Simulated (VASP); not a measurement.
These are PBEsol GGA, VASP's PBE PAW potentials (set 64) (plane waves; VASP) values and carry that method's errors.

VASP ran on this input.

### INCAR
```
SYSTEM = PbO
PREC = Accurate; ENCUT = 620; LREAL = .False.
LASPH = .True.
EDIFF = 1E-6; NELM = 100; ALGO = Normal
LMAXMIX = 4
ISMEAR = 1; SIGMA = 0.1
GGA = PS
IBRION = 2; NSW = 40; ISIF = 3
EDIFFG = -0.02; PSTRESS = 300
LWAVE = .False.; LCHARG = .False.
```

**KPOINTS**
```
Automatic mesh
0
Gamma
11 11 5
0 0 0
```

### POSCAR
```
PbO
1
    3.2072998647    -0.0000000001     0.0000000000
   -1.6036499326     2.7776039403    -0.0000000000
    0.0000000000     0.0000000000     6.3421913090
Pb O
2 2
Direct
  0.0000000000   0.0000000000   0.0000000000
  0.0000000000   0.0000000000   0.5000000000
  0.3333330000   0.6666670000   0.2500000000
  0.6666670000   0.3333330000   0.7500000000
```

POTCAR, in this order: Pb_d O (PBE.64 set). Program: vasp_std.

Output of the run:

File OSZICAR:
```
       N       E                     dE             d eps       ncg     rms          rms(c)
DAV:   1     0.504542483990E+03    0.50454E+03   -0.23175E+04  2304   0.248E+03
DAV:   2     0.363011870823E+02   -0.46824E+03   -0.46063E+03  2456   0.572E+02
DAV:   3    -0.223202134789E+02   -0.58621E+02   -0.56915E+02  3032   0.213E+02
DAV:   4    -0.242180096207E+02   -0.18978E+01   -0.18741E+01  2600   0.401E+01
DAV:   5    -0.242791214310E+02   -0.61112E-01   -0.61104E-01  3264   0.702E+00    0.108E+01
DAV:   6    -0.209725506761E+02    0.33066E+01   -0.23854E+01  3448   0.421E+01    0.474E+00
DAV:   7    -0.208196147951E+02    0.15294E+00   -0.23689E+00  3000   0.127E+01    0.211E+00
DAV:   8    -0.208143728780E+02    0.52419E-02   -0.67589E-01  3000   0.665E+00    0.143E+00
DAV:   9    -0.207810259526E+02    0.33347E-01   -0.14817E-01  3552   0.362E+00    0.224E-01
DAV:  10    -0.207820495383E+02   -0.10236E-02   -0.15481E-02  2512   0.795E-01    0.835E-02
DAV:  11    -0.207820425066E+02    0.70317E-05   -0.46119E-04  3552   0.215E-01    0.486E-02
DAV:  12    -0.207820213073E+02    0.21199E-04   -0.57901E-05  3448   0.709E-02    0.186E-02
DAV:  13    -0.207820158043E+02    0.55030E-05   -0.34194E-05  3616   0.637E-02    0.529E-03
DAV:  14    -0.207820161007E+02   -0.29633E-06   -0.22699E-06  1856   0.200E-02
   1 F= -.10202644E+02 E0= -.10202819E+02  d E =-.102026E+02
```

OUTCAR:
```
------------------------ aborting loop because EDIFF is reached ----------------------------------------
  FORCE on cell =-STRESS in cart. coord.  units (eV):
  Direction    XX          YY          ZZ          XY          YZ          ZX
  --------------------------------------------------------------------------------------
  Total       10.5369818     10.5369877     10.6052616     -0.0000000     -0.0000000      0.0000000
  in kB      298.7979331    298.7981009    300.7341472     -0.0000000     -0.0000000      0.0000000
  external PRESSURE =      -0.5566063 kB  Pullay stress =     300.0000000 kB
  volume of cell :       56.50
      direct lattice vectors                 reciprocal lattice vectors
     3.207299865 -0.000000000  0.000000000     0.311788745  0.180011265  0.000000000
    -1.603649933  2.777603940  0.000000000     0.000000000  0.360022531  0.000000000
     0.000000000  0.000000000  6.342191309     0.000000000  0.000000000  0.157674209
 POSITION                                       TOTAL-FORCE (eV/Angst)
 -----------------------------------------------------------------------------------
      0.00000      0.00000      0.00000        -0.000000      0.000000      0.000000
      0.00000      0.00000      3.17110        -0.000000      0.000000      0.000000
     -0.00000      1.85174      1.58555         0.000000     -0.000000      0.000000
      1.60365      0.92587      4.75664         0.000000      0.000000     -0.000000
 -----------------------------------------------------------------------------------
    total drift:                               -0.000000      0.000000      0.000000
  FREE ENERGIE OF THE ION-ELECTRON SYSTEM (eV)
  ---------------------------------------------------
  free  energy   TOTEN  =       -20.7820161007 eV

  energy  without entropy=      -20.7825426407  energy(sigma->0) =      -20.78219161
  enthalpy is  TOTEN    =       -10.2026439152 eV   P V=       10.5793721855

 reached required accuracy - stopping structural energy minimisation
```
(Selected blocks of OUTCAR.)

**OUTCAR**
```
 val. band max:        9.9314221018   @ k =   0.0909   0.0909   0.0000

 cond. band min:      10.0926365044   @ k =   0.4545   0.0909   0.2000


 Fermi energy:        10.0144199950

 k-point     1 :       0.0000    0.0000    0.0000
  band No.  band energies     occupation
      1      -9.9779      2.00000
      2      -8.9701      2.00000
      3      -7.5883      2.00000
      4      -7.3342      2.00000
      5      -7.3342      2.00000
      6      -7.2663      2.00000
      7      -7.2663      2.00000
      8      -7.2100      2.00000
      9      -7.0043      2.00000
     10      -7.0043      2.00000
     11      -6.7772      2.00000
     12      -6.7772      2.00000
     13      -1.5700      2.00000
     14       1.5892      2.00000
     15       5.0496      2.00000
     16       6.5856      2.00000
     17       6.5857      2.00000
     18       7.1908      2.00000
     19       7.1908      2.00000
     20       9.9305      1.99860
     21      10.4324     -0.00000
     22      17.5432      0.00000
     23      17.9224      0.00000
     24      17.9224      0.00000

 k-point     2 :       0.0909   -0.0000    0.0000
  band No.  band energies     occupation
      1      -9.8978      2.00000
      2      -9.0530      2.00000
      3      -7.5627      2.00000
      4      -7.3045      2.00000
      5      -7.2920      2.00000
      6      -7.2858      2.00000
      7      -7.2263      2.00000
      8      -7.1605      2.00000
      9      -7.0139      2.00000
     10      -6.9083      2.00000
     11      -6.8060      2.00000
     12      -6.7823      2.00000
     13      -1.4271      2.00000
     14       1.4527      2.00000
     15       5.1579      2.00000
     16       6.5067      2.00000
     17       6.5180      2.00000
     18       6.8188      2.00000
     19       7.1505      2.00000
     20      10.2694     -0.00185
     21      10.5567     -0.00000
     22      16.7724      0.00000
     23      17.3777      0.00000
     24      17.9526      0.00000
...
```

Unless said otherwise, spin-orbit coupling is left out, though it shifts the bands of the heavy elements here.

The structure was generated: PbO was put into the NiAs type type (P6_3/mmc), which need not be its known phase. It was relaxed first under an external pressure of 30 GPa.
